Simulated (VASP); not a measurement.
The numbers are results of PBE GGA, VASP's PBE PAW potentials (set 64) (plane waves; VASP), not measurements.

VASP ran on this input.

KPOINTS:
```
kpoints
0
Gamma
  7 7 7
```

POSCAR:
```
PbSe
1.0
  0.0000000000   3.1385588124   3.1385588124
  3.1385588124   0.0000000000   3.1385588124
  3.1385588124   3.1385588124   0.0000000000
Pb Se
1 1
Cart
  0.0000000000   0.0000000000   0.0000000000
  3.1385588124   3.1385588124   3.1385588124
```

**INCAR**
```
ALGO = Normal
SIGMA = 0.05   # width (eV)
SYSTEM = PbSe
NELM = 100   # most electronic steps
LASPH = .TRUE.   # aspherical one-centre terms
ENCUT = 520   # plane-wave cut-off (eV)
LREAL = .FALSE.   # projection in real space or not
LMAXMIX = 4   # l cut-off of mixed one-centre charges
LWAVE = .FALSE.
LCHARG = .FALSE.
GGA = PE   # PBE
EDIFF = 1E-7
ISIF = 2   # forces and stress, cell fixed
ISMEAR = 0   # Gaussian
PREC = Accurate
```

POTCAR, in this order: Pb_d Se (PBE.64 set). Program: vasp_std.

Output of the run:

OSZICAR:
```
       N       E                     dE             d eps       ncg     rms          rms(c)
DAV:   1     0.157060299504E+03    0.15706E+03   -0.96279E+03   560   0.142E+03
DAV:   2     0.366185706358E+01   -0.15340E+03   -0.15034E+03   596   0.346E+02
DAV:   3    -0.825261608470E+01   -0.11914E+02   -0.11867E+02   734   0.103E+02
DAV:   4    -0.852659914800E+01   -0.27398E+00   -0.27387E+00   616   0.191E+01
DAV:   5    -0.853666268039E+01   -0.10064E-01   -0.10063E-01   754   0.352E+00    0.270E+00
DAV:   6    -0.819291669728E+01    0.34375E+00   -0.95853E-01   762   0.718E+00    0.143E+00
DAV:   7    -0.818953914503E+01    0.33776E-02   -0.13820E-01   630   0.200E+00    0.832E-01
DAV:   8    -0.819341031369E+01   -0.38712E-02   -0.16298E-02   602   0.159E+00    0.196E-01
DAV:   9    -0.819277195224E+01    0.63836E-03   -0.31284E-03   820   0.582E-01    0.724E-02
DAV:  10    -0.819288362525E+01   -0.11167E-03   -0.28200E-04   596   0.136E-01    0.221E-02
DAV:  11    -0.819289202882E+01   -0.84036E-05   -0.62309E-05   662   0.895E-02    0.437E-03
DAV:  12    -0.819289251525E+01   -0.48643E-06   -0.36691E-06   722   0.167E-02    0.157E-03
DAV:  13    -0.819289259328E+01   -0.78038E-07   -0.43467E-07   596   0.436E-03
   1 F= -.81928926E+01 E0= -.81928926E+01  d E =-.155801E-11
```

**OUTCAR**
```
------------------------ aborting loop because EDIFF is reached ----------------------------------------
  FORCE on cell =-STRESS in cart. coord.  units (eV):
  Direction    XX          YY          ZZ          XY          YZ          ZX
  --------------------------------------------------------------------------------------
  Total       -0.5003210     -0.5003210     -0.5003210      0.0000000     -0.0000000      0.0000000
  in kB      -12.9639837    -12.9639837    -12.9639837      0.0000000     -0.0000000      0.0000000
  external PRESSURE =     -12.9639837 kB  Pullay stress =       0.0000000 kB
  volume of cell :       61.83
      direct lattice vectors                 reciprocal lattice vectors
     0.000000000  3.138558812  3.138558812    -0.159308788  0.159308788  0.159308788
     3.138558812  0.000000000  3.138558812     0.159308788 -0.159308788  0.159308788
     3.138558812  3.138558812  0.000000000     0.159308788  0.159308788 -0.159308788
  FREE ENERGIE OF THE ION-ELECTRON SYSTEM (eV)
  ---------------------------------------------------
  free  energy   TOTEN  =        -8.1928925933 eV

  energy  without entropy=       -8.1928925933  energy(sigma->0) =       -8.19289259
```
(Selected blocks of OUTCAR.)

OUTCAR:
```
 val. band max:        3.9414766353   @ k =   0.4286   0.0000   0.0000

 cond. band min:       4.8885209296   @ k =   0.4286   0.0000   0.0000


 Fermi energy:         4.1643063017

 k-point     1 :       0.0000    0.0000    0.0000
  band No.  band energies     occupation
      1     -12.5626      2.00000
      2     -12.5626      2.00000
      3     -12.5626      2.00000
      4     -12.5554      2.00000
      5     -12.5554      2.00000
      6      -8.8172      2.00000
      7      -2.2492      2.00000
      8       2.6216      2.00000
      9       2.6216      2.00000
     10       2.6216      2.00000
     11       8.7103      0.00000
     12       8.7103      0.00000
     13       8.7103      0.00000
     14      10.8424      0.00000

 k-point     2 :       0.1429    0.0000    0.0000
  band No.  band energies     occupation
      1     -12.5619      2.00000
      2     -12.5615      2.00000
      3     -12.5615      2.00000
      4     -12.5551      2.00000
      5     -12.5551      2.00000
      6      -8.6840      2.00000
      7      -2.6319      2.00000
      8       2.6688      2.00000
      9       2.6688      2.00000
     10       2.8752      2.00000
     11       7.5407      0.00000
     12       7.9883      0.00000
     13       7.9883      0.00000
     14      10.6341      0.00000

 k-point     3 :       0.2857    0.0000    0.0000
  band No.  band energies     occupation
      1     -12.5673      2.00000
      2     -12.5673      2.00000
      3     -12.5605      2.00000
      4     -12.5461      2.00000
      5     -12.5461      2.00000
      6      -8.3366      2.00000
      7      -3.4542      2.00000
      8       2.8033      2.00000
      9       2.8033      2.00000
     10       3.3911      2.00000
     11       5.9967      0.00000
     12       6.8562      0.00000
     13       6.8562      0.00000
     14      10.9879      0.00000

 k-point     4 :       0.4286    0.0000    0.0000
  band No.  band energies     occupation
...
```

Unless said otherwise, spin-orbit coupling is left out, though it shifts the bands of the heavy elements here.

The compound is PbSe in the rock salt structure. This cell is one point of a volume scan, at 1.03 of the reference volume. The 7 7 7 mesh misses the L point (0.5 0 0), where the band edges of PbSe lie, so the printed band edges are only those of the mesh and the gap between them is too wide.
